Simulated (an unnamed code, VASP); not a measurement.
**Cross-check of InAsCl2 (honeycomb InAs sheet capped with Cl on both sides) between VASP and the unnamed code**

One calculation is typed for both programs; each brings its own data sets. How far apart do they land? Of the first pair: The structure shown is the start of the unnamed-code relaxation below; VASP solves that cell, so the two are compared at the walk's first step.

Main program and level: unnamed code; plane waves, with VASP 6.6.1 beside it; PBE.

### 1. The starting structure

The cell holds 4 atoms: 1 In, 1 As and 2 Cl. Its edges and angles: a = 4.620 Å, b = 4.620 Å, c = 18.250 Å, α = 90.0°, β = 90.0°, γ = 120.0°. As first built, before any earlier steps moved the atoms or strained the cell (in the runner's words): own sheet built from covalent radii; start for a relaxation. Vacuum lies along c.

### 2. The unnamed code: relaxation, PBE

The unnamed code runs on its PAW soft_1 files.

The two programs are compared at the cell with which this relaxation starts, whose forces are those of its first step.

input.yaml

```yaml
crystal:
  lattice:
    - [4.619559, 0.0, 0.0]
    - [-2.309779, 4.000655, 0.0]
    - [0.0, 0.0, 18.25]
  atoms:
    - { symbol: In, position: [0.33333333, 0.66666667, 0.51328767] }
    - { symbol: As, position: [0.66666667, 0.33333333, 0.48041096] }
    - { symbol: Cl, position: [0.33333333, 0.66666667, 0.6469863] }
    - { symbol: Cl, position: [0.66666667, 0.33333333, 0.35931507] }
kpoints:
  mp_grid: { grid: [4, 4, 1] }
scf:
  occupations: { method: fermi_dirac, width: 0.05 }
  max_iter: 100
  lower_state_search: "off"
hamiltonian:
  xc: pbe
  pseudopotentials: { kind: paw, paw: { folder: soft_1 } }
relax:
  adjacent_minimum: "off"
  f_tol: 0.05
  max_steps: 40
  cell: { fix: [c, alpha, beta] }
```

Started as:

```sh
dft run input.yaml --threads 4 --pin off --max-ram 10240MiB --backend cpu --events-out ev --progress --plain --runs-dir out
```

Numbers of over 12 decimals in the logs are rounded to 6 here.

The program printed:

```text
Engine: dft, x86_64-unknown-linux-gnu
Pseudopotentials: kind: paw
Pseudopotential: In, paw, valence charge 13, recommended cutoff 420 eV (normal), soft_1/In.paw
Pseudopotential: As, paw, valence charge 15, recommended cutoff 420 eV (normal), soft_1/As.paw
Pseudopotential: Cl, paw, valence charge 7, recommended cutoff 420 eV (normal), soft_1/Cl.paw
Functional definition: PBE
  parameter kappa = 0.804
  parameter beta = 0.066725
  exchange = pbe_x(kappa = kappa, mu = beta*pi^2/3)
  correlation = pbe_c(beta = beta)
Crystal: 4 atoms, lattice volume = 337.283 Å³
Basis set: ecut = 420 eV, 6643 PW (Γ), exchange–correlation on 64×64×250 points (8 copies of the dense FFT grid, shifted against one another)
Bands: 26, of which v1, the nominal top of the filled ones, is band 21 counted from 1 (20 counted from 0)
Symmetry: 6 space group operations
Space group: P3m1 (ITA 156), of the structure as read, at distance tolerance 7.0e-5 Å
k-points: 4 of 16 (time reversal used)
Non-local potential: In, projectors of the file, l = 0: 2, l = 1: 2, l = 2: 2, l = 3: 1
Non-local potential: As, projectors of the file, l = 0: 2, l = 1: 2, l = 2: 3, l = 3: 1
Non-local potential: Cl, projectors of the file, l = 0: 2, l = 1: 2, l = 2: 1
PAW form: soft (Blöchl's): semilocal exchange-correlation on the pseudo side does not see the compensation charge
PAW one-centre angular grid: In, 590 points (default); XC on 64 Gauss nodes
PAW one-centre angular grid: As, 590 points (default); XC on 64 Gauss nodes
PAW one-centre angular grid: Cl, 110 points (default); XC on 64 Gauss nodes
Initial density: superposition of atomic densities (neutral atoms: chi_scale 0, normalization atom)
Initial wavefunctions: pseudopotential atomic-orbital guess
Functional: x = pbe(κ = 0.804, μ = 0.219515), c = pbe(β = 0.066725)
SCF iter   1: F=—  HF=-12615.909458 eV  |F-HF|=—  |Δ(HF+E_count)|=         —  Δρ=1.97e-2  dr2=2.90e0  ethr=3.10e-3  ⟨swp⟩=7.8  Hψ=565  notcnv=0
preconditioner: auto → Resta (q_TF=auto, 1.928 Å⁻¹)  ε∞=1.8  [insulator: Δε(μ)=0.342 eV  Ē_g=12.451 eV  σ=0.050 eV  W_gap=0.93  n_scr=52 (ndim 8)  ℏωp=11.4 eV  f_vac=0.593  D(μ)=0.22/eV (n_scr^D=0)  ε∞_Penn≈1.8  vacuum switching on, ρ_ref=1.1e-2 e/Å³]
SCF iter   2: F=—  HF=-12615.149976 eV  |F-HF|=—  |Δ(HF+E_count)|=   7.59e-1  Δρ=1.05e-2  dr2=3.70e-1  ethr=3.10e-3  ⟨swp⟩=3.2  Hψ=210  notcnv=0  defer=3
preconditioner: auto → LDOS  [insulator: Δε(μ)=0.168 eV  Ē_g=12.198 eV  σ=0.050 eV  W_gap=0.67  n_scr=52 (ndim 8)  ℏωp=11.4 eV  f_vac=0.599  D(μ)=0.96/eV (n_scr^D=4)  ε∞_Penn≈1.9  β→1.0]
SCF iter   3: F=—  HF=-12615.094996 eV  |F-HF|=—  |Δ(HF+E_count)|=   5.50e-2  Δρ=3.05e-3  dr2=4.14e-2  ethr=8.80e-4  ⟨swp⟩=3.0  Hψ=188  notcnv=0  defer=3
SCF iter   4: F=—  HF=-12615.093544 eV  |F-HF|=—  |Δ(HF+E_count)|=   1.45e-3  Δρ=1.24e-3  dr2=9.23e-3  ethr=9.86e-5  ⟨swp⟩=3.5  Hψ=197  notcnv=0  defer=3
SCF iter   5: F=—  HF=-12615.092043 eV  |F-HF|=—  |Δ(HF+E_count)|=   1.50e-3  Δρ=5.44e-4  dr2=1.95e-3  ethr=2.20e-5  ⟨swp⟩=2.2  Hψ=136  notcnv=0  defer=3
SCF iter   6: F=—  HF=-12615.091790 eV  |F-HF|=—  |Δ(HF+E_count)|=   2.53e-4  Δρ=1.51e-4  dr2=1.42e-4  ethr=4.64e-6  ⟨swp⟩=2.0  Hψ=131  notcnv=0  defer=3
SCF iter   7: F=—  HF=-12615.091771 eV  |F-HF|=—  |Δ(HF+E_count)|=   1.87e-5  Δρ=3.30e-5  dr2=4.10e-6  ethr=3.39e-7  ⟨swp⟩=2.2  Hψ=169  notcnv=0  defer=3
SCF iter   8: F=—  HF=-12615.091845 eV  |F-HF|=—  |Δ(HF+E_count)|=   7.36e-5  Δρ=9.81e-6  dr2=5.64e-7  ethr=9.75e-9  ⟨swp⟩=2.0  Hψ=162  notcnv=0  defer=3
SCF iter   9: F=-12615.091845 eV  HF=-12615.091845 eV  |F-HF|=8.37e-9  |Δ(HF+E_count)|=   1.73e-7  Δρ=3.35e-6  dr2=7.70e-8  ethr=2.38e-10  ⟨swp⟩=5.2  Hψ=434  notcnv=0
SCF 1 converged in 9 iterations: F = -12615.091845 eV  dr2 = 7.70e-8
  greatest PAW one-centre occupation: 0.999 electrons in one spin orbital (limit 2), on the As atom at site 1 (counted from 0), in its partial waves of l = 2
relax step   1: F+E_penalty+E_count = -12615.09184524 eV  Δ(F+E_penalty+E_count) = +0.000e0 eV  max|allowed force component| = 1.042e0 eV/Å  Δτ_max = 0.0000 Å  P = -0.341 GPa  Ω = 337.283 Å³  fix = [c, alpha, beta]  reactions: c -0.756 GPa  (9 SCF iters, dr2 threshold 1.00e-7 eV, accepted)
[...]
relax step   3: F+E_penalty+E_count = -12615.15112517 eV  Δ(F+E_penalty+E_count) = -5.928e-2 eV  max|allowed force component| = 6.762e-2 eV/Å  Δτ_max = 0.0783 Å  P = -0.112 GPa  Ω = 331.319 Å³  energy of the carried Pulay correction = +1.842e-4 eV  fix = [c, alpha, beta]  reactions: c +0.029 GPa  (10 SCF iters, accepted)
[...]
relax step   4: F+E_penalty+E_count = -12615.15505032 eV  Δ(F+E_penalty+E_count) = -3.925e-3 eV  max|allowed force component| = 6.805e-2 eV/Å  Δτ_max = 0.0193 Å  P = -0.088 GPa  Ω = 327.276 Å³  energy of the carried Pulay correction = +3.110e-4 eV  fix = [c, alpha, beta]  reactions: c -0.028 GPa  (6 SCF iters, dr2 threshold 2.86e-7 eV, accepted)
[...]
relax step   5: F+E_penalty+E_count = -12615.15643689 eV  Δ(F+E_penalty+E_count) = -1.387e-3 eV  max|allowed force component| = 2.644e-2 eV/Å  Δτ_max = 0.0014 Å  P = -0.012 GPa  Ω = 324.355 Å³  energy of the carried Pulay correction = +4.035e-4 eV  fix = [c, alpha, beta]  reactions: c +0.010 GPa  (5 SCF iters, dr2 threshold 2.89e-7 eV, accepted)
[...]
relax step   6: F+E_penalty+E_count = -12615.15606205 eV  Δ(F+E_penalty+E_count) = +3.748e-4 eV  max|allowed force component| = 2.631e-2 eV/Å  Δτ_max = 0.0000 Å  P = -0.012 GPa  Ω = 324.355 Å³  fix = [c, alpha, beta]  reactions: c +0.010 GPa  stress off target by 2.37e-2 GPa on what of the cell is left free  SCF on the basis re-selected at this cell (its energy is not comparable with the rows above)  (7 SCF iters)
basis re-selected at this cell: Δ(F+E_penalty+E_count) = +3.748e-4 eV, ΔP = -0.001 GPa vs the last step (what re-selecting the basis moved, of the pressure what is left beyond the Pulay correction that the steps carried, after the strain that the cell walked since its last selection, with what the two solves' SCF thresholds leave and, on support functions, any second-order correction that the steps lacked; it is no m [...]
SCF converged after 7 iterations
Free energy (F): -12615.156062 eV
Harris-Foulkes:  -12615.156062 eV  (|F-HF|=1.27e-11)
Internal energy: -12615.154432 eV  (E = F + TS)
E sigma→0 (E₀):  -12615.155247 eV
Entropy (-TS):   -0.001630 eV (-0.408 meV/atom)
Fermi energy:    -2.743416 eV
--- Per-component energies (eV) ---
  E_band       = -734.934801
  E_kinetic    = 618.089902
  E_local      = -17743.327338  (includes V_loc(G=0)·N_el)
  E_nonlocal   = -2.795552
  E_hartree    = 8591.246254
  E_xc         = -425.603571
  E_vxc        = -392.427859  (∫ρ·V_xc dr)
  E_paw        = -7542.109807  (= ΣΔE_a)
  E_vpaw       = -396.966514  (= ΣTr[D̂ρ^β])
  E_aug_tail   = 0.000356  (compensation charges beyond the density's cutoff)
  E_ewald      = 3889.345324
  E_smearing   = -0.001630  (= −TS)
  E_closure    = 0.000000  (closes the sum)
  Σ components = -12615.156062   (vs F -12615.156062, Δ=0.00e0)
--- Forces (eV/Å), atoms counted from 1 ---
  atom   1  In     0.00000000     0.00000000    -0.02631055
  atom   2  As     0.00000000     0.00000000     0.02557195
  atom   3  Cl     0.00000000    -0.00000000     0.00957903
  atom   4  Cl     0.00000000    -0.00000000    -0.00883963
  max |Σ_I F_I| component: 8.09e-7 eV/Å
--- Stress (GPa, compression-positive) ---
       -0.023661       0.000000       0.000000
        0.000000      -0.023661      -0.000000
        0.000000      -0.000000       0.009912
  P = ⅓ Tr σ = -0.0125 GPa (-0.125 kbar)
--- Relaxed structure (5 steps of the walk, 4 accepted, 1 SCFs on fresh bases) ---
  F+E_penalty+E_count = -12615.15606205 eV   max|allowed force component| = 2.631e-2 eV/Å   (the final SCF, on the basis selected at the relaxed cell)
  cell:  # Å, volume = 324.3545 Å³
    - [4.530157, -2.830884332920969e-7, 0]
    - [-2.265078, 3.923231, 0]
    - [0, 0, 18.25]
  atoms:
    - { symbol: In, position: [0.333333, 0.666667, 0.518576] }
    - { symbol: As, position: [0.666667, 0.333333, 0.477215] }
    - { symbol: Cl, position: [0.333333, 0.666667, 0.647512] }
    - { symbol: Cl, position: [0.666667, 0.333333, 0.356696] }
```

It took 7.4 s on 4 threads of Intel Xeon Platinum 8375C at 2.90GHz (Ice Lake), shared host; peak memory 0.79 GiB.

In the SCF lines HF is the Harris–Foulkes energy and dr2 the Hartree energy of the density residual, in eV; the loop may stop once dr2 is under the threshold and the program's other checks hold. Hψ counts applications of the Hamiltonian.

### 3. VASP: single point, PBE, start cell, pair 1

The same cell, functional, mesh and smearing now go to VASP, with its own data sets.

Lines of VASP's logs that name or quote its potential files are left out.

INCAR

```
SYSTEM = InAsCl2
PREC = Accurate
ENCUT = 400
EDIFF = 1E-06
NELM = 120
ISMEAR = -1
SIGMA = 0.05
LREAL = .FALSE.
ALGO = Normal
GGA = PE
NBANDS = 22
LORBIT = 11
LWAVE = .FALSE.
LCHARG = .FALSE.
ISIF = 2
LASPH = .TRUE.
GGA_COMPAT = .FALSE.
EFERMI = MIDGAP
```

POSCAR

```
InAsCl2
1.0
    4.6195590000      0.0000000000      0.0000000000
   -2.3097790000      4.0006550000      0.0000000000
    0.0000000000      0.0000000000     18.2500000000
In As Cl
1 1 2
Direct
    0.3333332195      0.6666665833      0.5132876712
    0.6666665640      0.3333334167      0.4804109589
    0.3333332195      0.6666665833      0.6469863014
    0.6666665640      0.3333334167      0.3593150685
```

KPOINTS

```
Automatic mesh
0
Gamma
4 4 1
0 0 0
```

Potentials, in the order of the species: In_d, As and Cl (PBE family, release 64).

Started as:

```sh
mpirun -np 1 vasp_std
```

The program printed:

```text
[banner, memory and clock lines left out]
running    1 mpi-ranks, on    1 nodes
 distrk:  each k-point on    1 cores,    1 groups
 distr:  one band on    1 cores,    1 groups

 POSCAR found type information on POSCAR InAsCl
 POSCAR found :  3 types and       4 ions
 LDA part: xc-table for (Slater+PW92), standard interpolation
 POSCAR, INCAR and KPOINTS ok, starting setup
 FFT: planning ... GRIDC
 FFT: planning ... GRID_SOFT
 FFT: planning ... GRID
 WAVECAR not read
 entering main loop
       N       E                     dE             d eps       ncg     rms          rms(c)
DAV:   1     0.237241828287E+03    0.23724E+03   -0.10853E+04   192   0.929E+02
DAV:   2     0.190633686764E+02   -0.21818E+03   -0.21248E+03   242   0.242E+02
DAV:   3    -0.123832747923E+02   -0.31447E+02   -0.30990E+02   218   0.101E+02
DAV:   4    -0.136996156220E+02   -0.13163E+01   -0.13112E+01   214   0.299E+01
DAV:   5    -0.137493457221E+02   -0.49730E-01   -0.49711E-01   240   0.468E+00    0.733E+00
DAV:   6    -0.130463969649E+02    0.70295E+00   -0.87832E-01   288   0.127E+01    0.501E+00
DAV:   7    -0.129465784526E+02    0.99819E-01   -0.57897E-01   274   0.104E+01    0.156E+00
DAV:   8    -0.129399048559E+02    0.66736E-02   -0.17289E-01   264   0.483E+00    0.596E-01
DAV:   9    -0.129382899877E+02    0.16149E-02   -0.16330E-02   256   0.115E+00    0.355E-01
DAV:  10    -0.129378836100E+02    0.40638E-03   -0.53954E-03   322   0.995E-01    0.187E-01
DAV:  11    -0.129390037129E+02   -0.11201E-02   -0.31503E-03   238   0.512E-01    0.636E-02
DAV:  12    -0.129394712142E+02   -0.46750E-03   -0.26498E-04   252   0.209E-01    0.373E-02
DAV:  13    -0.129401638098E+02   -0.69260E-03   -0.28571E-04   232   0.102E-01    0.160E-02
DAV:  14    -0.129403953606E+02   -0.23155E-03   -0.62928E-05   250   0.534E-02    0.122E-02
DAV:  15    -0.129405454905E+02   -0.15013E-03   -0.23002E-05   200   0.195E-02    0.624E-03
DAV:  16    -0.129406563123E+02   -0.11082E-03   -0.14430E-05   174   0.210E-02    0.629E-03
DAV:  17    -0.129406897723E+02   -0.33460E-04   -0.18050E-06   182   0.113E-02    0.297E-03
DAV:  18    -0.129407491501E+02   -0.59378E-04   -0.11071E-05   168   0.100E-02    0.377E-03
DAV:  19    -0.129407509704E+02   -0.18203E-05   -0.19020E-07   160   0.335E-03    0.176E-03
DAV:  20    -0.129407591415E+02   -0.81711E-05   -0.72903E-07   152   0.412E-03    0.753E-04
DAV:  21    -0.129407599378E+02   -0.79624E-06   -0.10136E-07   154   0.308E-03
   1 F= -.12940760E+02 E0= -.12936056E+02  d E =-.940723E-02
```

(Continued in part 2 of 2.)

[Lines on the potential files, build, host, timing and source positions are cut from VASP's logs without a mark.]

[Logs are printed without paths, hosts, clocks, repeated set-up lines and the standing remarks that a program may print on its own settings, such as how far it seeks lower states.]

[Hosts, paths, dates, database ids (printed as entryN), source tags and the programs' standing remarks are cut or masked in the printed files.]

[VASP runs that did not converge can be left out without a line of their own.]
